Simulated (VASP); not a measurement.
Output of a VASP run:

OSZICAR:
```
...
DAV:   2    -0.145429697233E+02   -0.11053E+03   -0.10803E+03  1099   0.254E+02
DAV:   3    -0.195859723886E+02   -0.50430E+01   -0.50322E+01  1169   0.499E+01
DAV:   4    -0.196453876282E+02   -0.59415E-01   -0.59395E-01  1121   0.628E+00
DAV:   5    -0.196467089823E+02   -0.13214E-02   -0.13211E-02  1199   0.854E-01    0.517E+01
DAV:   6    -0.180850058742E+02    0.15617E+01   -0.52185E+00   994   0.115E+01    0.380E+01
DAV:   7    -0.180435178838E+02    0.41488E-01   -0.16769E+00  1148   0.822E+00    0.326E+00
DAV:   8    -0.179894794054E+02    0.54038E-01   -0.25500E-01  1008   0.329E+00    0.188E+00
DAV:   9    -0.179863833327E+02    0.30961E-02   -0.31948E-02  1177   0.113E+00    0.822E-01
DAV:  10    -0.179864198246E+02   -0.36492E-04   -0.28580E-03  1134   0.321E-01    0.352E-01
DAV:  11    -0.179865161658E+02   -0.96341E-04   -0.66526E-04  1121   0.158E-01    0.397E-01
DAV:  12    -0.179864680252E+02    0.48141E-04   -0.18419E-04  1071   0.764E-02    0.706E-02
DAV:  13    -0.179864695248E+02   -0.14996E-05   -0.97337E-06  1218   0.229E-02    0.101E-02
DAV:  14    -0.179864699283E+02   -0.40350E-06   -0.97492E-07   855   0.686E-03
   1 F= -.17986470E+02 E0= -.17986470E+02  d E =-.179865E+02
       N       E                     dE             d eps       ncg     rms          rms(c)
DAV:   1    -0.180004860937E+02   -0.14017E-01   -0.52273E-01   973   0.547E+00    0.215E+00
DAV:   2    -0.179896686607E+02    0.10817E-01   -0.31047E-02  1015   0.124E+00    0.687E-01
DAV:   3    -0.179858533028E+02    0.38154E-02   -0.66027E-03  1036   0.560E-01    0.451E-01
DAV:   4    -0.179855366536E+02    0.31665E-03   -0.72004E-04  1253   0.197E-01    0.395E-01
DAV:   5    -0.179855058271E+02    0.30827E-04   -0.74016E-05  1050   0.528E-02    0.318E-02
DAV:   6    -0.179854945563E+02    0.11271E-04   -0.41989E-05  1106   0.451E-02    0.268E-02
DAV:   7    -0.179854950695E+02   -0.51319E-06   -0.17593E-06   859   0.109E-02
   2 F= -.17985495E+02 E0= -.17985495E+02  d E =0.974859E-03
       N       E                     dE             d eps       ncg     rms          rms(c)
DAV:   1    -0.179927635774E+02   -0.72690E-02   -0.16618E-01   959   0.308E+00    0.120E+00
DAV:   2    -0.179893255069E+02    0.34381E-02   -0.97419E-03   973   0.695E-01    0.386E-01
DAV:   3    -0.179881265694E+02    0.11989E-02   -0.21130E-03  1008   0.318E-01    0.256E-01
DAV:   4    -0.179880353591E+02    0.91210E-04   -0.21280E-04  1217   0.108E-01    0.227E-01
DAV:   5    -0.179880355549E+02   -0.19581E-06   -0.27101E-05  1085   0.314E-02    0.161E-02
DAV:   6    -0.179880334181E+02    0.21369E-05   -0.15079E-05  1082   0.266E-02    0.137E-02
DAV:   7    -0.179880332157E+02    0.20239E-06   -0.61640E-07   672   0.638E-03
   3 F= -.17988033E+02 E0= -.17988033E+02  d E =-.156329E-02
       N       E                     dE             d eps       ncg     rms          rms(c)
DAV:   1    -0.179886265170E+02   -0.59310E-03   -0.19749E-02   861   0.103E+00    0.255E-01
DAV:   2    -0.179883488376E+02    0.27768E-03   -0.15415E-03  1107   0.227E-01    0.809E-02
DAV:   3    -0.179883042799E+02    0.44558E-04   -0.11438E-04  1050   0.736E-02    0.482E-02
DAV:   4    -0.179882822812E+02    0.21999E-04   -0.39417E-05  1146   0.460E-02    0.250E-02
DAV:   5    -0.179882807326E+02    0.15486E-05   -0.31627E-06   985   0.131E-02    0.195E-02
DAV:   6    -0.179882811347E+02   -0.40207E-06   -0.11534E-06   581   0.804E-03
   4 F= -.17988281E+02 E0= -.17988281E+02  d E =-.247919E-03
```

File OUTCAR:
```
------------------------ aborting loop because EDIFF is reached ----------------------------------------
  FORCE on cell =-STRESS in cart. coord.  units (eV):
  Direction    XX          YY          ZZ          XY          YZ          ZX
  --------------------------------------------------------------------------------------
  Total       -0.0350327     -0.0350326     -0.0063485      0.0000000     -0.0000000      0.0000000
  in kB       -0.8587532     -0.8587530     -0.1556208      0.0000000     -0.0000000      0.0000000
  external PRESSURE =      -0.6243757 kB  Pullay stress =       0.0000000 kB
  volume of cell :       65.36
      direct lattice vectors                 reciprocal lattice vectors
     1.799481563 -3.116793283  0.000000000     0.277857807 -0.160421290 -0.000000000
     1.799481563  3.116793283 -0.000000000     0.277857807  0.160421290  0.000000000
    -0.000000000 -0.000000000  5.826796825    -0.000000000  0.000000000  0.171620880
  FREE ENERGIE OF THE ION-ELECTRON SYSTEM (eV)
  ---------------------------------------------------
  free  energy   TOTEN  =       -17.9882811347 eV

  energy  without entropy=      -17.9882811347  energy(sigma->0) =      -17.98828113

 reached required accuracy - stopping structural energy minimisation
```
(Selected blocks of OUTCAR.)

POSCAR:
```
HfS2
1
    1.7984440475    -3.1149962551    -0.0000000000
    1.7984440475     3.1149962551     0.0000000000
    0.0000000000     0.0000000000     5.8052206458
Hf S
1 2
Direct
  0.0000000000   0.0000000000   1.0000000000
  0.3333330000   0.6666670000   0.2484982130
  0.6666670000   0.3333330000   0.7515017870
```

Reconstruct the remaining input files.

One answer among several that fit: the input of the run itself, vdW-DF-cx, plane waves, VASP's PBE PAW potentials (set 64).

### INCAR
```
! general
SYSTEM    =  HfS2
PREC      =  Accurate
ENCUT     =  520
LREAL     =  .FALSE.
LASPH     =  .TRUE.

! electronic loop
EDIFF     =  1E-6
NELM      =  100
ALGO      =  Normal
LMAXMIX   =  6

! smearing
ISMEAR    =  0
SIGMA     =  0.05

! functional
GGA       =  CX
LUSE_VDW  =  .TRUE.
AGGAC     =  0.0

! ions
IBRION    =  2
NSW       =  60
ISIF      =  3
EDIFFG    =  -0.02

! output
LWAVE     =  .FALSE.
LCHARG    =  .FALSE.
```

KPOINTS:
```
Automatic mesh
0
Gamma
7 7 4
0 0 0
```

POTCAR, in this order: Hf_pv S (PBE.64 set). Program: vasp_std.

The compound is HfS2 in the 1T layered structure. This run relaxes it. Symmetry was kept, so distortions that lower it aren't found.
